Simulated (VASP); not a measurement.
OSZICAR of a VASP run on ZrSe2:

OSZICAR:
```
       N       E                     dE             d eps       ncg     rms          rms(c)
DAV:   1    -0.207472234694E+02   -0.20747E+02   -0.34196E-04   656   0.226E-01    0.550E-03
DAV:   2    -0.207472213226E+02    0.21467E-05   -0.10598E-05   832   0.158E-02    0.205E-03
DAV:   3    -0.207472210431E+02    0.27948E-06   -0.42008E-07   440   0.413E-03    0.986E-04
DAV:   4    -0.207472207268E+02    0.31631E-06   -0.37058E-07   496   0.288E-03
   1 F= -.20747221E+02 E0= -.20747221E+02  d E =-.151260E-07
```

**Question.** Which electronic solver shows in the log?

**Answer.** It is blocked Davidson (ALGO = Normal, or the opening steps of other solvers). The INCAR had ALGO = Normal.

**Question.** Can the final energy be trusted as converged?

**Answer.** The calculation finished and met its thresholds. It stopped with EDIFF = 1E-6, NELM = 100 (PBEsol GGA, plane waves, VASP's PBE PAW potentials (set 64)).

The cell is a sheet with vacuum, built from ZrSe2 (1T layered).
